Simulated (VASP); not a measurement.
Level of theory: optB86b-vdW, VASP's PBE PAW potentials (set 64) (plane waves; VASP).

Input for VASP

File KPOINTS:
```
Automatic
0
gamma
  10 10 6
0 0 0
```

POSCAR:
```
TiS2
1.0
  1.6561325045  -2.8685059978   0.0000000000
  1.6561325045   2.8685059978   0.0000000000
  0.0000000000   0.0000000000   5.5826016481
Ti S
1 2
Cartesian
  0.0000000000   0.0000000000   0.0000000000
  1.6561325045   0.9561705783   1.3995289709
  1.6561325045  -0.9561705783   4.1830726772
```

INCAR:
```
SYSTEM  =  TiS2
PREC  =  Accurate; ENCUT  =  520; LREAL  =  .FALSE.
LASPH  =  .TRUE.
EDIFF  =  1E-7; NELM  =  100; ALGO  =  Normal
LMAXMIX  =  4
ISMEAR  =  1; SIGMA  =  0.1
GGA  =  MK; LUSE_VDW  =  .TRUE.; AGGAC  =  0.0
PARAM1  =  0.1234; PARAM2  =  1.0
IBRION  =  2; NSW  =  30; ISIF  =  4
EDIFFG  =  -0.01
LWAVE  =  .FALSE.; LCHARG  =  .FALSE.
```

POTCAR, in this order: Ti_sv S (PBE.64 set). Program: vasp_std.

Output

File OSZICAR:
```
       N       E                     dE             d eps       ncg     rms          rms(c)
DAV:   1     0.216074655361E+03    0.21607E+03   -0.12079E+04  2304   0.154E+03
DAV:   2     0.461980535113E+01   -0.21145E+03   -0.20944E+03  2488   0.391E+02
DAV:   3    -0.171258922731E+02   -0.21746E+02   -0.21348E+02  3592   0.111E+02
DAV:   4    -0.177133480014E+02   -0.58746E+00   -0.58730E+00  2944   0.190E+01
DAV:   5    -0.177339818190E+02   -0.20634E-01   -0.20633E-01  3720   0.318E+00    0.160E+01
DAV:   6    -0.153330159872E+02    0.24010E+01   -0.36576E+01  3064   0.519E+01    0.110E+01
DAV:   7    -0.146027121547E+02    0.73030E+00   -0.17197E+01  3248   0.314E+01    0.621E+00
DAV:   8    -0.144504083494E+02    0.15230E+00   -0.33984E+00  2920   0.152E+01    0.284E+00
DAV:   9    -0.143890002680E+02    0.61408E-01   -0.53428E-01  3064   0.622E+00    0.539E-01
DAV:  10    -0.143896516749E+02   -0.65141E-03   -0.14308E-02  2552   0.106E+00    0.319E-01
DAV:  11    -0.143912838302E+02   -0.16322E-02   -0.12107E-02  3608   0.806E-01    0.314E-01
DAV:  12    -0.143897741768E+02    0.15097E-02   -0.91120E-03  3424   0.701E-01    0.634E-02
DAV:  13    -0.143898286603E+02   -0.54484E-04   -0.17753E-04  2656   0.117E-01    0.453E-02
DAV:  14    -0.143898004914E+02    0.28169E-04   -0.14114E-04  3488   0.950E-02    0.888E-03
DAV:  15    -0.143898003644E+02    0.12696E-06   -0.57202E-06  2616   0.172E-02    0.569E-03
DAV:  16    -0.143898003179E+02    0.46582E-07   -0.51009E-07  2984   0.472E-03
   1 F= -.14389800E+02 E0= -.14389618E+02  d E =-.143898E+02
       N       E                     dE             d eps       ncg     rms          rms(c)
DAV:   1    -0.144164278630E+02   -0.26627E-01   -0.33012E+00  2304   0.890E+00    0.869E-01
DAV:   2    -0.144282476760E+02   -0.11820E-01   -0.15034E-01  2664   0.283E+00    0.607E-01
DAV:   3    -0.144274319326E+02    0.81574E-03   -0.12873E-02  3432   0.958E-01    0.336E-01
DAV:   4    -0.144271145117E+02    0.31742E-03   -0.30130E-03  3000   0.373E-01    0.274E-01
DAV:   5    -0.144270342582E+02    0.80253E-04   -0.13661E-03  2768   0.282E-01    0.519E-02
DAV:   6    -0.144270200899E+02    0.14168E-04   -0.22198E-04  2432   0.108E-01    0.368E-02
DAV:   7    -0.144270205878E+02   -0.49782E-06   -0.10315E-05  2872   0.292E-02    0.179E-02
DAV:   8    -0.144270206756E+02   -0.87794E-07   -0.92156E-07  2784   0.746E-03
   2 F= -.14427021E+02 E0= -.14426977E+02  d E =-.372204E-01
       N       E                     dE             d eps       ncg     rms          rms(c)
DAV:   1    -0.144286063440E+02   -0.15858E-02   -0.54783E-01  2304   0.361E+00    0.391E-01
DAV:   2    -0.144305988269E+02   -0.19925E-02   -0.25383E-02  2688   0.115E+00    0.249E-01
DAV:   3    -0.144304520828E+02    0.14674E-03   -0.24294E-03  3432   0.407E-01    0.129E-01
DAV:   4    -0.144303925744E+02    0.59508E-04   -0.54699E-04  3024   0.160E-01    0.111E-01
DAV:   5    -0.144303770085E+02    0.15566E-04   -0.23019E-04  2688   0.113E-01    0.223E-02
DAV:   6    -0.144303746374E+02    0.23710E-05   -0.35731E-05  2424   0.431E-02    0.140E-02
DAV:   7    -0.144303744584E+02    0.17907E-06   -0.16912E-06  2920   0.122E-02    0.661E-03
DAV:   8    -0.144303744650E+02   -0.66198E-08   -0.10900E-07  1560   0.266E-03
   3 F= -.14430374E+02 E0= -.14430393E+02  d E =-.405741E-01
       N       E                     dE             d eps       ncg     rms          rms(c)
DAV:   1    -0.144537242985E+02   -0.23350E-01   -0.10435E+00  2304   0.117E+01    0.986E-01
DAV:   2    -0.144490353265E+02    0.46890E-02   -0.22328E-01  2584   0.360E+00    0.900E-01
DAV:   3    -0.144393590604E+02    0.96763E-02   -0.87708E-02  3000   0.231E+00    0.335E-01
DAV:   4    -0.144371010414E+02    0.22580E-02   -0.97838E-03  2864   0.726E-01    0.128E-01
DAV:   5    -0.144370489918E+02    0.52050E-04   -0.67846E-04  2600   0.225E-01    0.534E-02
DAV:   6    -0.144370435030E+02    0.54888E-05   -0.88980E-05  2984   0.828E-02    0.206E-02
DAV:   7    -0.144370432367E+02    0.26623E-06   -0.15841E-05  2664   0.357E-02    0.834E-03
DAV:   8    -0.144370433799E+02   -0.14312E-06   -0.24421E-06  2648   0.134E-02    0.324E-03
DAV:   9    -0.144370433961E+02   -0.16295E-07   -0.19566E-07  2000   0.436E-03
   4 F= -.14437043E+02 E0= -.14437062E+02  d E =-.666893E-02
       N       E                     dE             d eps       ncg     rms          rms(c)
DAV:   1    -0.144604709901E+02   -0.23428E-01   -0.13243E+00  2304   0.132E+01    0.110E+00
DAV:   2    -0.144534958958E+02    0.69751E-02   -0.27225E-01  2536   0.398E+00    0.985E-01
DAV:   3    -0.144424534562E+02    0.11042E-01   -0.10489E-01  2984   0.253E+00    0.377E-01
DAV:   4    -0.144395762666E+02    0.28772E-02   -0.12900E-02  2888   0.814E-01    0.142E-01
DAV:   5    -0.144395018212E+02    0.74445E-04   -0.89884E-04  2600   0.253E-01    0.601E-02
DAV:   6    -0.144394960246E+02    0.57966E-05   -0.10870E-04  2992   0.904E-02    0.221E-02
DAV:   7    -0.144394957061E+02    0.31849E-06   -0.19385E-05  2688   0.378E-02    0.973E-03
DAV:   8    -0.144394958728E+02   -0.16678E-06   -0.38714E-06  2672   0.150E-02    0.378E-03
DAV:   9    -0.144394958801E+02   -0.72373E-08   -0.34259E-07  2768   0.525E-03
   5 F= -.14439496E+02 E0= -.14439556E+02  d E =-.912142E-02
```

### OUTCAR
```
------------------------ aborting loop because EDIFF is reached ----------------------------------------
  FORCE on cell =-STRESS in cart. coord.  units (eV):
  Direction    XX          YY          ZZ          XY          YZ          ZX
  --------------------------------------------------------------------------------------
  Total        0.8201686      0.8201688      0.8494497      0.0000000      0.0000000      0.0000000
  in kB       24.7740057     24.7740133     25.6584710      0.0000000      0.0000000      0.0000000
  external PRESSURE =      25.0688300 kB  Pullay stress =       0.0000000 kB
  volume of cell :       53.04
      direct lattice vectors                 reciprocal lattice vectors
     1.674237975 -2.899865684  0.000000000     0.298643328 -0.172421779 -0.000000000
     1.674237975  2.899865684 -0.000000000     0.298643328  0.172421779 -0.000000000
     0.000000000 -0.000000000  5.462512096     0.000000000  0.000000000  0.183065956
  FREE ENERGIE OF THE ION-ELECTRON SYSTEM (eV)
  ---------------------------------------------------
  free  energy   TOTEN  =       -14.4394958801 eV

  energy  without entropy=      -14.4396772463  energy(sigma->0) =      -14.43955634

 reached required accuracy - stopping structural energy minimisation
```
(Selected blocks of OUTCAR.)

File CONTCAR:
```
TiS2
   1.00000000000000
     1.6742379753747119   -2.8998656835088981    0.0000000000000000
     1.6742379753747119    2.8998656835088981   -0.0000000000000000
     0.0000000000000000   -0.0000000000000000    5.4625120964528726
  Ti              S
     1     2
Direct
     0.0000000000000000    0.0000000000000000    0.0000000000000000
     0.3333330000000032    0.6666669999999968    0.2622465492396652
     0.6666669999999968    0.3333330000000032    0.7377534507603347
```

The compound is TiS2 in the 1T layered structure. This cell is one point of a volume scan, at 0.94 of the reference volume. Symmetry was kept, so distortions that lower it aren't found.
